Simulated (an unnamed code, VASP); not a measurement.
# AlAs in two plane-wave programs, part 3 of 3

One calculation is typed for both programs; each brings its own data sets. How far apart do they land? The cell is taken from a series of runs on this material, whose earlier steps may have relaxed, scaled, displaced or heated it; both programs get it as it stands.

VASP 6.6.1 and the unnamed code.

So far: VASP: zone-centre phonons, PBEsol, pair 1; the unnamed code: zone-centre phonons, PBEsol, pair 1; Side by side; VASP: zone-centre phonons, PBEsol, pair 2; the unnamed code: zone-centre phonons, PBEsol, pair 2; Differences.

### 8. VASP: zone-centre phonons, PBEsol, pair 3

Level of this step: PBEsol; plane waves and PAW (Al, As) (VASP).

Second derivatives magnify differences that forces hide, and they need a tight electronic threshold.

INCAR

```
SYSTEM = AlAs
PREC = Accurate
ENCUT = 500
EDIFF = 1E-08
NELM = 120
ISMEAR = 0
SIGMA = 0.01
LREAL = .FALSE.
ALGO = Normal
GGA = PS
NBANDS = 10
LORBIT = 11
LWAVE = .FALSE.
LCHARG = .FALSE.
ISIF = 2
IBRION = 8
LASPH = .TRUE.
GGA_COMPAT = .FALSE.
EFERMI = MIDGAP
NELMDL = -8
KPAR = 2
```

POSCAR

```
AlAs
1.0
    4.1472110782      0.0000000000      0.0000000000
   -2.0736055391      3.4869807268      0.0000000000
    0.0000000000      0.0000000000     24.7000000000
Al As
1 1
Direct
    0.3316598550      0.6633197100      0.4120991921
    0.6683401450      0.3366802900      0.3976174071
```

KPOINTS

```
Automatic mesh
0
Gamma
9 9 1
0 0 0
```

The projector-augmented-wave data sets are Al and As (PBE family, release 64).

Run with:

```bash
mpirun -np 2 vasp_std
```

Numbers of over 12 decimals in the logs are rounded to 6 here.

Output:

```text
[... set-up lines as in an earlier step ...]
 entering main loop
       N       E                     dE             d eps       ncg     rms          rms(c)
DAV:   1     0.423761074848E+02    0.42376E+02   -0.19916E+03   500   0.457E+02
DAV:   2    -0.415964349123E+01   -0.46536E+02   -0.42157E+02   694   0.760E+01
DAV:   3    -0.925099762825E+01   -0.50914E+01   -0.50816E+01   674   0.320E+01
DAV:   4    -0.939509665987E+01   -0.14410E+00   -0.14408E+00   796   0.656E+00
[...]
DAV:  26    -0.889106814434E+01   -0.71882E-07   -0.59139E-10   750   0.882E-05    0.226E-05
DAV:  27    -0.889106816800E+01   -0.23659E-07   -0.75012E-11   644   0.512E-05    0.118E-05
DAV:  28    -0.889106817569E+01   -0.76866E-08    0.19748E-10   770   0.259E-05
   1 F= -.88910682E+01 E0= -.88910682E+01  d E =0.000000E+00
 Linear response reoptimize wavefunctions to high precision
DAV:   1    -0.889106817948E+01   -0.37866E-08    0.25068E-10   658   0.177E-05
DAV:   2    -0.889106817949E+01   -0.13301E-10    0.29815E-10   790   0.250E-06
 Linear response DOF=           6
 Linear response progress:
[...]
RMM:  10    -0.458682344727E-01   -0.21646E-06   -0.34995E-10   983   0.772E-05    0.163E-05
RMM:  11    -0.458682203293E-01    0.14143E-07   -0.63667E-10   989   0.458E-05    0.765E-06
RMM:  12    -0.458682130776E-01    0.72517E-08   -0.12329E-09  1021   0.473E-05    0.532E-06
 first order change of Fermi-energy  -0.63249E-02
 force on displaced ion       2 direction 2 :  -0.000 -11.779   0.079
 Linear response progress:
  Degree of freedom:   6/  6
       N       E                     dE             d eps       ncg     rms          rms(c)
RMM:   1    -0.631087660765E-01   -0.63109E-01    0.80922E-02   996   0.108E+00
RMM:   2    -0.632497087327E-01   -0.14094E-03   -0.73529E-04   823   0.169E-01    0.467E-02
RMM:   3    -0.632771586123E-01   -0.27450E-04   -0.13648E-04   964   0.497E-02    0.247E-02
RMM:   4    -0.633431165971E-01   -0.65958E-04   -0.51693E-05   975   0.278E-02    0.847E-03
[...]
RMM:  13    -0.633292320814E-01   -0.89068E-07   -0.60571E-09  1045   0.156E-04    0.999E-06
RMM:  14    -0.633292914872E-01   -0.59406E-07   -0.10025E-09  1051   0.542E-05    0.904E-06
RMM:  15    -0.633292986461E-01   -0.71589E-08   -0.74514E-10  1064   0.567E-05    0.455E-06
 first order change of Fermi-energy  -0.47835E+00
 force on displaced ion       2 direction 3 :  -0.000   0.081  -0.811
 Linear response finished
```

Parts of OUTCAR (step 8):

```text
  Total       -1.2883621     -0.4060088      0.0006784      0.0000000     -0.0009658      0.0000000
  in kB       -5.7789092     -1.8211402      0.0030430      0.0000000     -0.0043322      0.0000000
  external PRESSURE =      -2.5323355 kB  Pullay stress =       0.0000000 kB

 POSITION                                       TOTAL-FORCE (eV/Angst)
 -----------------------------------------------------------------------------------
     -0.00000      2.31298     10.17885         0.000000     -0.002594      0.009629
      2.07361      1.17400      9.82115         0.000000      0.002594     -0.009629
 -----------------------------------------------------------------------------------
    total drift:                                0.000000     -0.000015     -0.000043

[... 1 part as in an earlier step ...]

[... 1 further part left out ...]
```

### 9. The unnamed code: zone-centre phonons, PBEsol, pair 3

The same cell, functional and mesh now go to the unnamed code, which takes its cutoff from its data sets.

The cell is taken from a series of runs on this material, whose earlier steps may have relaxed, scaled, displaced or heated it; both programs get it as it stands.

input.yaml

```yaml
crystal:
  lattice:
    - [4.1472110782, 0.0, 0.0]
    - [-2.0736055391, 3.4869807268, 0.0]
    - [0.0, 0.0, 24.7]
  atoms:
    - { symbol: Al, position: [0.331659855, 0.66331971, 0.4120991921] }
    - { symbol: As, position: [0.668340145, 0.33668029, 0.3976174071] }
  periodic: [true, true, false]
kpoints:
  mp_grid: { grid: [9, 9, 1] }
hamiltonian:
  xc: pbesol
  pseudopotentials: { kind: paw, paw: { folder: soft_1 }, xc_functional: pbe }
scf:
  occupations: { method: fixed }
output:
  eigenvalues: true
phonons:
  method: dfpt
```

Run with:

```bash
dft run input.yaml --threads 4 --pin off --max-ram 16384MiB --backend cpu --events-out ev --progress --plain --runs-dir out
```

Output:

```text
[...]
Crystal: 2 atoms, lattice volume = 357.193 Å³
Basis set: ecut = 420 eV, 6947 PW (Γ), exchange–correlation on 60×60×360 points (8 copies of the dense FFT grid, shifted against one another)
Bands: 13, of which v1, the nominal top of the filled ones, is band 9 counted from 1 (8 counted from 0)
Symmetry: 2 space group operations
k-points: 25 of 81 (time reversal used)
[...]
k-point 2: bands = [... 5 lower, -15.7958, -8.3281, -6.6683, -6.6456, -2.8323, -1.3816 (-1.3816°), -0.0723, 0.2852]
  k-point 24: bands = [... 5 lower, -15.2889, -9.8113, -7.7347, -5.9238, -2.4125, -0.5454 (-0.5454°), -0.1944, 0.7064]
  ° read free of the cell's end (the report's vacuum.weakly_bound_levels)
[...]
ASR residual: 1.491e-5 → 0.000e0 eV/Å²; symmetrization residual: 1.357e-6 eV/Å²
  ASR residual per site (eV/Å²): 1.49e-5 9.83e-6
  Γ frequencies (cm⁻¹): 0.00 0.00 0.00 107.68 394.59 399.11
[...]
[key lines of the parts left out:]
SCF converged after 11 iterations
Free energy (F): -5337.274726 eV
Fermi energy:    -5.263427 eV
```

Wall time 24 s (4 threads of Arm Neoverse V1, shared host); peak memory 0.96 GiB.

### 10. Differences

What differs besides the data sets and the points named for the pairs above, as far as they apply: the data sets hold 18 valence electrons in the unnamed code (on its PAW soft_1 files) and 8 in VASP. Total energies have different zeros and are not compared.

Compared:

| quantity | unnamed code | VASP | difference |
| --- | --- | --- | --- |
| optical mode 1 (cm⁻¹) | 107.7 | 105.3 | +2.21 % |
| optical mode 2 (cm⁻¹) | 394.6 | 397.4 | -0.70 % |
| optical mode 3 (cm⁻¹) | 399.1 | 401.8 | -0.67 % |

Modes are paired by rising frequency, not by their patterns, so a pair may set unlike modes beside each other; they are those without the splitting of longitudinal modes. Where the cell holds vacuum, a pressure given here is an average over it and none of the material.

### 11. What came out

```yaml
r_m_s_difference_of_the_optical_zone_centre_modes_each_program_s_sorted_by_frequency_zone_centre_phonons_pbesol_pair_1: 2.6 cm⁻¹
difference_in_optical_mode_1_zone_centre_phonons_pbesol_pair_1: +1.9 %
r_m_s_difference_of_the_optical_zone_centre_modes_each_program_s_sorted_by_frequency_zone_centre_phonons_pbesol_pair_2: 2.6 cm⁻¹
difference_in_optical_mode_1_zone_centre_phonons_pbesol_pair_2: +1.9 %
r_m_s_difference_of_the_optical_zone_centre_modes_each_program_s_sorted_by_frequency_zone_centre_phonons_pbesol_pair_3: 2.6 cm⁻¹
difference_in_optical_mode_1_zone_centre_phonons_pbesol_pair_3: +2.2 %
```

**Reading.** The r.m.s. difference of the optical zone-centre modes, each program's sorted by frequency is 2.6 cm⁻¹ (zone-centre phonons, PBEsol, pair 1). The data sets hold unlike numbers of valence electrons (18 in the unnamed code and 8 in VASP), so part of the differences may come from the potentials. Among the rows given in per cent, the largest difference of the zone-centre phonons, PBEsol, pair 1 pair is in optical mode 1, +1.9 %. Among the rows given in per cent, the largest difference of the zone-centre phonons, PBEsol, pair 2 pair is in optical mode 1, +1.9 %. Among the rows given in per cent, the largest difference of the zone-centre phonons, PBEsol, pair 3 pair is in optical mode 1, +2.2 %. 2 further pairs of this series are not shown here. Such differences can come from data sets, numerical settings and the points named under the comparisons, not from the functional's error against experiment.

[Lines on the potential files, build, host, timing and source positions are cut from VASP's logs without a mark.]

[Logs are printed without paths, hosts, clocks, repeated set-up lines and the standing remarks that a program may print on its own settings, such as how far it seeks lower states.]

[Hosts, paths, dates, database ids (printed as entryN), source tags and the programs' standing remarks are cut or masked in the printed files.]

[VASP runs that did not converge can be left out without a line of their own.]
